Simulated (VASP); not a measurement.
# LaZn in VASP: single point with PBEsol

Aim: the single point of LaZn with PBEsol.

All numbers are computed with VASP 6.6.1; they aren't measurements. Logs are shortened: lines on timing, memory, paths and dates and some standing lists are left out, and cuts for length are marked.

## 1. The cell of the first run

The cell holds a slab with vacuum, 4 atoms: a = 3.689 Å, b = 3.689 Å, c = 22.534 Å, α = 90.00°, β = 90.00°, γ = 90.00°.

## 2. Single point, PBEsol

The input, INCAR:

```
SYSTEM = LaZn
PREC = Accurate ; ENCUT = 400
EDIFF = 1E-6 ; ISMEAR = 0
SIGMA = 0.1 ; LREAL = .FALSE.
LASPH = .TRUE. ; NELM = 200
ALGO = Normal ; ISIF = 2
LWAVE = .FALSE. ; LCHARG = .FALSE.
LDIPOL = .TRUE. ; IDIPOL = 3
DIPOL = 0.5 0.5 0.499 ; GGA = PS
NBANDS = 31 ; GGA_COMPAT = .FALSE.
LMAXMIX = 6 ; NELMDL = -8
```

The input, KPOINTS:

```
regular mesh
0
G
  8 8 1
  0 0 0
```

The input, POSCAR:

```
LaZn
1.0
    3.6891764196      0.0000000000      0.0000000000
    0.0000000000      3.6891764196      0.0000000000
    0.0000000000      0.0000000000     22.5337646294
Zn La
2 2
Direct
    0.5000000000      0.5000000000      0.3772117149
    0.5000000000      0.5000000000      0.5431637013
    0.0000000000      0.0000000000      0.4590705716
    0.0000000000      0.0000000000      0.6178403445
```

Potentials or basis: VASP PAW PBE potentials, release 64 (Zn, La).

Started as:

```sh
$ cat potpaw_PBE.64/Zn/POTCAR potpaw_PBE.64/La/POTCAR > POTCAR
$ mpirun -np 1 vasp_std > vasp.out
```

OUTCAR:

```text
SYSTEM = LaZn
   PREC = Accurate
   ENCUT = 400
   EDIFF = 1E-6
   ISMEAR = 0
   LREAL = .FALSE.
   LASPH = .TRUE.
   NELM = 200
   ISIF = 2
   GGA = PS
   NELMDL = -8

 ion  position               nearest neighbor table
   1  0.500  0.500  0.377-   3 3.19   3 3.19   3 3.19   3 3.19
   2  0.500  0.500  0.543-   4 3.10   4 3.10   4 3.10   4 3.10   3 3.22   3 3.22   3 3.22   3 3.22

   3  0.000  0.000  0.459-   1 3.19   1 3.19   1 3.19   1 3.19   2 3.22   2 3.22   2 3.22   2 3.22
                             4 3.58
   4  0.000  0.000  0.618-   2 3.10   2 3.10   2 3.10   2 3.10   3 3.58

  LATTYP: Found a simple tetragonal cell.
 ALAT       =     3.6891764196
 C/A-ratio  =     6.1080745582

  Lattice vectors:

 A1 = (   3.6891764196,   0.0000000000,   0.0000000000)
 A2 = (   0.0000000000,   3.6891764196,   0.0000000000)
 A3 = (   0.0000000000,   0.0000000000,  22.5337646294)

Analysis of symmetry for initial positions (statically):
=====================================================================
 Subroutine PRICEL returns:
 Original cell was already a primitive cell.

 Routine SETGRP: Setting up the symmetry group for a
 simple tetragonal supercell.

 Subroutine GETGRP returns: Found  8 space group operations
 (whereof  8 operations were pure point group operations)
 out of a pool of 16 trial point group operations.

The static configuration has the point symmetry C_4v.

Analysis of symmetry for dynamics (positions and initial velocities):
=====================================================================
 Subroutine PRICEL returns:
 Original cell was already a primitive cell.

 Routine SETGRP: Setting up the symmetry group for a
 simple tetragonal supercell.

 Subroutine GETGRP returns: Found  8 space group operations
 (whereof  8 operations were pure point group operations)
 out of a pool of 16 trial point group operations.

The dynamic configuration has the point symmetry C_4v.

 Subroutine INISYM returns: Found  8 space group operations
 (whereof  8 operations are pure point group operations),
 and found     1 'primitive' translations

----------------------------------------------------------------------------------------

                                     Primitive cell

  volume of cell :     306.6850

  direct lattice vectors                    reciprocal lattice vectors
     3.689176420  0.000000000  0.000000000     0.271063209  0.000000000  0.000000000
     0.000000000  3.689176420  0.000000000     0.000000000  0.271063209  0.000000000
     0.000000000  0.000000000 22.533764629     0.000000000  0.000000000  0.044377849

  length of vectors
     3.689176420  3.689176420 22.533764629     0.271063209  0.271063209  0.044377849

  position of ions in fractional coordinates (direct lattice)
     0.500000000  0.500000000  0.377211715
     0.500000000  0.500000000  0.543163701
     0.000000000  0.000000000  0.459070572
     0.000000000  0.000000000  0.617840345

  ion indices of the primitive-cell ions
   primitive index   ion index
                 1           1
                 2           2
                 3           3
                 4           4

----------------------------------------------------------------------------------------

 KPOINTS: regular mesh

Automatic generation of k-mesh.
 Grid dimensions read from file:
 generate k-points for:    8    8    1

 Generating k-lattice:

  Cartesian coordinates                     Fractional coordinates (reciprocal lattice)
     0.033882901  0.000000000  0.000000000     0.125000000  0.000000000  0.000000000
     0.000000000  0.033882901  0.000000000     0.000000000  0.125000000  0.000000000
     0.000000000  0.000000000  0.044377849     0.000000000  0.000000000  1.000000000

  Length of vectors
     0.033882901  0.033882901  0.044377849

  Shift w.r.t. Gamma in fractional coordinates (k-lattice)
     0.000000000  0.000000000  0.000000000

 Subroutine IBZKPT returns following result:
 ===========================================

 Found     15 irreducible k-points:

 Following reciprocal coordinates:
            Coordinates               Weight
  0.000000  0.000000  0.000000      1.000000
  0.125000  0.000000  0.000000      4.000000
  0.250000  0.000000  0.000000      4.000000
  0.375000  0.000000  0.000000      4.000000
  0.500000  0.000000  0.000000      2.000000
  0.125000  0.125000  0.000000      4.000000
  0.250000  0.125000  0.000000      8.000000
  0.375000  0.125000  0.000000      8.000000
  0.500000  0.125000  0.000000      4.000000
  0.250000  0.250000  0.000000      4.000000
  0.375000  0.250000  0.000000      8.000000
  0.500000  0.250000  0.000000      4.000000
  0.375000  0.375000  0.000000      4.000000
  0.500000  0.375000  0.000000      4.000000
  0.500000  0.500000  0.000000      1.000000
   k-points           NKPTS =     15   k-points in BZ     NKDIM =     15   number of bands    NBANDS=     31
   number of dos      NEDOS =    301   number of ions     NIONS =      4
   total plane-waves  NPLWV =  86400
   dimension x,y,z NGX =    24 NGY =   24 NGZ =  150
   dimension x,y,z NGXF=    48 NGYF=   48 NGZF=  300
   ions per type =               2   2
   NGX,Y,Z   is equivalent  to a cutoff of  10.82, 10.82, 11.07 a.u.
   NGXF,Y,Z  is equivalent  to a cutoff of  21.63, 21.63, 22.13 a.u.
 SYSTEM =  LaZn
   PREC   = accura    normal or accurate (medium, high low for compatibility)
   ISTART =      0    job   : 0-new  1-cont  2-samecut
   ICHARG =      2    charge: 1-file 2-atom 10-const
   ISPIN  =      1    spin polarized calculation?
   LNONCOLLINEAR =      F non collinear calculations
   LSORBIT =      F    spin-orbit coupling
   LASPH  =      T    aspherical Exc in radial PAW
   ENCUT  =  400.0 eV  29.40 Ry    5.42 a.u.   6.02  6.02 36.75*2*pi/ulx,y,z
   NELM   =    200;   NELMIN=  2; NELMDL= -8     # of ELM steps
   EDIFF  = 0.1E-05   stopping-criterion for ELM
   LREAL  =      F    real-space projection
   EDIFFG = 0.1E-04   stopping-criterion for IOM
   NSW    =      0    number of steps for IOM
   IBRION =     -1    ionic relax: 0-MD 1-quasi-New 2-CG
   NFREE  =      0    steps in history (QN), initial steepest desc. (CG)
   ISIF   =      2    stress and relaxation
   ISYM   =      2    0-nonsym 1-usesym 2-fastsym
   POTIM  = 0.5000    time-step for ionic-motion
   TEBEG  =    0.0;   TEEND  =   0.0 temperature during run
   PSTRESS=    0.0 pullay stress
   NELECT =      46.0000    total number of electrons
   NUPDOWN=      -1.0000    fix difference up-down
   EMIN   =  10.00;   EMAX   =-10.00  energy-range for DOS
   EFERMI =   0.00;   METHOD = LEGACY
   ISMEAR =     0;   SIGMA  =   0.10  broadening in eV -4-tet -1-fermi 0-gaus
   EFERMI_NEDOS =   21; number of points for ismear=-14 and -15
   IALGO  =     38    algorithm
   IMIX   =      4    mixing-type and parameters
     AMIX     =   0.40;   BMIX     =  1.00
     AMIX_MAG =   1.60;   BMIX_MAG =  1.00
  volume/ion in A,a.u.               =      76.67       517.40
  Fermi-wavevector in a.u.,A,eV,Ry     =   0.869821  1.643723 10.294013  0.756589
  Thomas-Fermi vector in A             =   1.988698
   LORBIT       =      0    0 simple, 1 ext, 2 COOP (PROOUT), +10 PAW based schemes
   GGA     = PS    functional components
   LHFCALC =     F    Hartree Fock is set to
   AEXX    =    0.0000 exact exchange contribution
   IVDW    =     0    specifies the selected vdW correction
   LEPSILON=     F    determine dielectric tensor
   LRPA    =     F    only Hartree local field effects (RPA)
 non-spin polarized calculation
 Gauss-broadening in eV      SIGMA  =   0.10
  energy-cutoff  :      400.00
  volume of cell :      306.69
 maximum number of plane-waves:      5640
   NGX = 13   NGY = 13   NGZ = 73

 dipolmoment           0.000000      0.000000      0.032199 electrons x Angstroem

 number of electron      46.0000005 magnetization

 dipolmoment           0.000000      0.000000     -0.081765 electrons x Angstroem

 Free energy of the ion-electron system (eV)
  ---------------------------------------------------
  ext. energy  EPLUGINS =         0.00000000
  ---------------------------------------------------
  free energy    TOTEN  =       -12.99083726 eV

  energy without entropy =      -12.95627422  energy(sigma->0) =      -12.97355574

 E-fermi :  -0.1413     XC(G=0):  -4.3479

 val. band max:       -0.1564204904   @ k =   0.2500   0.1250   0.0000
 cond. band min:      -0.1299307281   @ k =   0.0000   0.0000   0.0000
 fundamental gap:      0.0264897623
 Fermi energy:        -0.1413333144

 k-point     1 :       0.0000    0.0000    0.0000
  band No.  band energies     occupation
      1     -33.2886      2.00000
      2     -32.9004      2.00000
      3     -17.2926      2.00000
      4     -16.5700      2.00000
      5     -16.5106      2.00000
      6     -16.5106      2.00000
[... 23 lines left out ...]
     30       1.4935      0.00000
     31       1.4936      0.00000

 k-point     2 :       0.1250    0.0000    0.0000
  band No.  band energies     occupation
      1     -33.2773      2.00000
      2     -32.8886      2.00000
      3     -17.2721      2.00000
      4     -16.6517      2.00000
      5     -16.5536      2.00000
      6     -16.4982      2.00000
[... 23 lines left out ...]
     30       1.4258      0.00000
     31       1.5069      0.00000

 k-point     3 :       0.2500    0.0000    0.0000
  band No.  band energies     occupation
      1     -33.2496      2.00000
      2     -32.8600      2.00000
      3     -17.2226      2.00000
      4     -16.9736      2.00000
      5     -16.6763      2.00000
      6     -16.5122      2.00000
[... 397 lines left out ...]
     30       1.5132      0.00000
     31       1.5177      0.00000

 k-point    15 :       0.5000    0.5000    0.0000
  band No.  band energies     occupation
      1     -33.1341      2.00000
      2     -32.7407      2.00000
      3     -17.2520      2.00000
      4     -17.2520      2.00000
      5     -17.0364      2.00000
      6     -16.9548      2.00000
[... 23 lines left out ...]
     30       1.5472      0.00000
     31       1.5473      0.00000

------------------------ aborting loop because EDIFF is reached ----------------------------------------

 vacuum level on the upper side and lower side of the slab       (xc-potential included)        -0.706         0.370

  FORCE on cell =-STRESS in cart. coord.  units (eV):
  Direction    XX          YY          ZZ          XY          YZ          ZX
  --------------------------------------------------------------------------------------
  -------------------------------------------------------------------------------------
  Total       -1.7665964     -1.7665964     -0.1707609      0.0000000      0.0000000     -0.0000000
  in kB       -9.2290145     -9.2290145     -0.8920851      0.0000000      0.0000000     -0.0000000
  external PRESSURE =      -6.4500380 kB  Pullay stress =       0.0000000 kB

 VOLUME and BASIS-vectors are now :
 -----------------------------------------------------------------------------
  energy-cutoff  :      400.00
  volume of cell :      306.69
      direct lattice vectors                 reciprocal lattice vectors
     3.689176420  0.000000000  0.000000000     0.271063209  0.000000000  0.000000000
     0.000000000  3.689176420  0.000000000     0.000000000  0.271063209  0.000000000
     0.000000000  0.000000000 22.533764629     0.000000000  0.000000000  0.044377849

 POSITION                                       TOTAL-FORCE (eV/Angst)
 -----------------------------------------------------------------------------------
      1.84459      1.84459      8.50000        -0.000000      0.000000      0.063075
      1.84459      1.84459     12.23952         0.000000      0.000000     -0.001106
      0.00000      0.00000     10.34459         0.000000      0.000000     -0.079231
      0.00000      0.00000     13.92227         0.000000      0.000000      0.017262
 -----------------------------------------------------------------------------------
    total drift:                                0.000000      0.000000      0.005116

  FREE ENERGIE OF THE ION-ELECTRON SYSTEM (eV)
  ---------------------------------------------------
  free  energy   TOTEN  =       -12.9908372637 eV

  energy  without entropy=      -12.9562742202  energy(sigma->0) =      -12.97355574

 vacuum level on the upper side and lower side of the slab         2.735         3.856
```

Wall time 4.5 min (1 thread of Intel Xeon 8481C, shared host); peak memory 0.34 GiB.

Results:

```
Free energy            : -12.9908 eV
Largest force          : 0.079 eV/Å
Band gap on the k mesh : zero (bands 23 and 24 overlap by 0.66 eV)
```

Forces on the atoms (eV/Å):
```
Zn   0.000  0.000  0.063
Zn   0.000  0.000 -0.001
La   0.000  0.000 -0.079
La   0.000  0.000  0.017
```

Levels at points of the mesh, in eV from the Fermi level:
```
           k point  band 20  band 21  band 22  band 23  band 24  band 25  band 26  band 27
(0.00, 0.00, 0.00)    -4.18    -1.90    -0.51    -0.42    -0.21     0.01     1.36     1.36
(0.50, 0.00, 0.00)    -3.12    -1.96    -0.58     0.31     0.37     0.74     0.81     1.28
(0.50, 0.50, 0.00)    -2.75    -1.65    -1.65    -0.34     0.20     0.20     1.08     1.29
```

Caveat: the PAW data sets were made with another functional, which shifts forces and pressure a little; spin-orbit coupling is left out, which moves the levels of the heavy elements.

The gap in the log of VASP goes by the Fermi energy; the results here count the filled bands.